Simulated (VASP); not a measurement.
# SrHg3 (Pm-3m) in VASP: a series of runs, part 2 of 2

VASP 6.6.1.

## 6. Single point, PBEsol

This run uses another cell than the first one, of 26.38 Å³/atom.

INCAR reads:

```
ALGO = Normal ; EDIFF = 1E-6
ENCUT = 520 ; GGA = PS
ISIF = 2 ; ISMEAR = 0
LASPH = T ; LCHARG = F
LREAL = F ; LWAVE = F
NBANDS = 31 ; NELM = 100
PREC = Accurate ; SIGMA = 0.05
```

KPOINTS reads:

```
k-points
0
Gamma
  8 8 8
```

POSCAR reads:

```
SrHg3
1.0
    4.7253799550      0.0000000000      0.0000000000
    0.0000000000      4.7253799550      0.0000000000
    0.0000000000      0.0000000000      4.7253799550
Sr Hg
1 3
Direct
    0.0000000000      0.0000000000      0.0000000000
    0.0000000000      0.5000000000      0.5000000000
    0.5000000000      0.5000000000      0.0000000000
    0.5000000000      0.0000000000      0.5000000000
```

Potentials or basis: VASP PAW PBE potentials, release 64 (Sr_sv, Hg).

Command:

```console
> cat potpaw_PBE.64/Sr_sv/POTCAR potpaw_PBE.64/Hg/POTCAR > POTCAR
> mpirun -np 1 vasp_std > vasp.out
```

OUTCAR:

```text
EDIFF = 1E-6
   ENCUT = 520
   GGA = PS
   ISIF = 2
   ISMEAR = 0
   LASPH = T
   LREAL = F
   NELM = 100
   PREC = Accurate

 ion  position               nearest neighbor table
   1  0.000  0.000  0.000-   2 3.34   3 3.34   4 3.34   2 3.34   4 3.34   2 3.34   3 3.34   2 3.34
                             3 3.34   4 3.34   4 3.34   3 3.34
   2  0.000  0.500  0.500-   1 3.34   3 3.34   4 3.34   1 3.34   3 3.34   1 3.34   4 3.34   1 3.34
                             3 3.34   4 3.34   3 3.34   4 3.34
   3  0.500  0.500  0.000-   1 3.34   2 3.34   4 3.34   2 3.34   4 3.34   1 3.34   4 3.34   4 3.34
                             1 3.34   2 3.34   2 3.34   1 3.34
   4  0.500  0.000  0.500-   1 3.34   2 3.34   3 3.34   1 3.34   3 3.34   2 3.34   3 3.34   3 3.34
                             1 3.34   2 3.34   1 3.34   2 3.34

  LATTYP: Found a simple cubic cell.
 ALAT       =     4.7253799550

  Lattice vectors:

 A1 = (   4.7253799550,   0.0000000000,   0.0000000000)
[... 178 lines left out ...]
  free energy    TOTEN  =        -5.24389058 eV

  energy without entropy =       -5.24159126  energy(sigma->0) =       -5.24274092

 E-fermi :   2.9221     XC(G=0): -10.3732

 val. band max:        2.9132331708   @ k =   0.5000   0.2500   0.2500
 cond. band min:       3.0744883287   @ k =   0.5000   0.3750   0.3750
 fundamental gap:      0.1612551578
 Fermi energy:         2.9221254063

 k-point     1 :       0.0000    0.0000    0.0000
  band No.  band energies     occupation
      1     -32.6772      2.00000
      2     -14.7551      2.00000
      3     -14.7551      2.00000
      4     -14.7551      2.00000
      5      -5.3511      2.00000
      6      -4.8585      2.00000
[... 805 lines left out ...]
     30       8.4306      0.00000
     31       8.8128      0.00000

 [... further k-points ...]

------------------------ aborting loop because EDIFF is reached ----------------------------------------

  FORCE on cell =-STRESS in cart. coord.  units (eV):
  Direction    XX          YY          ZZ          XY          YZ          ZX
  --------------------------------------------------------------------------------------
  -------------------------------------------------------------------------------------
  Total        0.1167713      0.1167713      0.1167713     -0.0000000      0.0000000     -0.0000000
  in kB        1.7731128      1.7731128      1.7731128     -0.0000000      0.0000000     -0.0000000
  external PRESSURE =       1.7731128 kB  Pullay stress =       0.0000000 kB

 VOLUME and BASIS-vectors are now :
 -----------------------------------------------------------------------------
  energy-cutoff  :      520.00
  volume of cell :      105.51
      direct lattice vectors                 reciprocal lattice vectors
     4.725379955  0.000000000  0.000000000     0.211623194  0.000000000  0.000000000
     0.000000000  4.725379955  0.000000000     0.000000000  0.211623194  0.000000000
     0.000000000  0.000000000  4.725379955     0.000000000  0.000000000  0.211623194

 POSITION                                       TOTAL-FORCE (eV/Angst)
 -----------------------------------------------------------------------------------
      0.00000      0.00000      0.00000         0.000000      0.000000      0.000000
      0.00000      2.36269      2.36269         0.000000      0.000000      0.000000
      2.36269      2.36269      0.00000         0.000000      0.000000      0.000000
      2.36269      0.00000      2.36269         0.000000      0.000000      0.000000
 -----------------------------------------------------------------------------------
    total drift:                                0.000000      0.000000      0.000000

  FREE ENERGIE OF THE ION-ELECTRON SYSTEM (eV)
  ---------------------------------------------------
  free  energy   TOTEN  =        -5.2438905808 eV

  energy  without entropy=       -5.2415912627  energy(sigma->0) =       -5.24274092
```

OSZICAR:

```text
N       E                     dE             d eps       ncg     rms          rms(c)
DAV:   1     0.356632907018E+03    0.35663E+03   -0.23011E+04  2170   0.143E+03
DAV:   2     0.841917519115E+01   -0.34821E+03   -0.32982E+03  2331   0.361E+02
DAV:   3    -0.541822391392E+01   -0.13837E+02   -0.13647E+02  2781   0.722E+01
DAV:   4    -0.580128774642E+01   -0.38306E+00   -0.38227E+00  3047   0.772E+00
DAV:   5    -0.580349823210E+01   -0.22105E-02   -0.22103E-02  2624   0.615E-01    0.229E+01
DAV:   6    -0.527610177386E+01    0.52740E+00   -0.13868E+00  2686   0.913E+00    0.112E+01
DAV:   7    -0.524715586246E+01    0.28946E-01   -0.21041E-01  2611   0.252E+00    0.233E+00
DAV:   8    -0.524432093734E+01    0.28349E-02   -0.33395E-02  2640   0.137E+00    0.552E-01
DAV:   9    -0.524389415156E+01    0.42679E-03   -0.23795E-03  2751   0.325E-01    0.829E-02
DAV:  10    -0.524387947843E+01    0.14673E-04   -0.25378E-04  2825   0.111E-01    0.259E-02
DAV:  11    -0.524388938255E+01   -0.99041E-05   -0.15344E-05  2905   0.183E-02    0.994E-03
DAV:  12    -0.524389061885E+01   -0.12363E-05   -0.21681E-06  2007   0.961E-03    0.607E-03
DAV:  13    -0.524389058078E+01    0.38064E-07   -0.16710E-07  1358   0.309E-03
   1 F= -.52438906E+01 E0= -.52427409E+01  d E =-.229932E-02
```

Run time: 2 min. Hardware: 1 thread of Intel Xeon Platinum 8259CL at 2.50GHz (Skylake/Cascade Lake), shared host; peak memory 0.27 GiB.

Results:

| Quantity | Value |
| --- | --- |
| Free energy | -5.2439 eV |
| Pressure | 0.2 GPa |
| Band gap on the k mesh | zero (bands 23 and 24 overlap by 1.69 eV) |

Levels at points of the mesh, in eV from the Fermi level:
| k point | band 21 | band 22 | band 23 | band 24 | band 25 | band 26 |
| --- | --- | --- | --- | --- | --- | --- |
| (0.00, 0.00, 0.00) | -1.46 | -1.46 | 0.22 | 0.22 | 0.22 | 4.45 |
| (0.50, 0.00, 0.00) | -5.69 | -0.87 | 0.46 | 0.46 | 0.91 | 3.04 |
| (0.50, 0.50, 0.00) | -3.91 | -3.91 | -2.08 | 1.55 | 1.55 | 3.17 |
| (0.50, 0.50, 0.50) | -3.24 | -3.24 | -1.75 | -0.72 | -0.72 | -0.72 |

Caveat: the PAW data sets were made with another functional, which shifts forces and pressure a little; spin-orbit coupling is left out, which moves the levels of the heavy elements.

## 7. Summary

| cell | gap on the mesh (eV) | pressure (GPa) |
| --- | --- | --- |
| a = 4.757 Å, 4 atoms | none | -0.6 |
| a = 4.788 Å, 4 atoms | none | -1.2 |
| a = 4.662 Å, 4 atoms | none | 2.0 |
| a = 4.694 Å, 4 atoms | none | 1.0 |
| a = 4.725 Å, 4 atoms | none | 0.2 |

Alike in all rows: task single point; level PBEsol; potentials or basis VASP PAW PBE potentials, release 64 (Sr_sv, Hg); no spin polarisation; k mesh 8 × 8 × 8; cutoff (eV) 520; smearing gaussian 0.05 eV.

Caveats: the PAW data sets were made with another functional, which shifts forces and pressure a little; spin-orbit coupling is left out, which moves the levels of the heavy elements.

Total energies depend on the potentials used, so only differences within one code and one set of settings carry meaning.
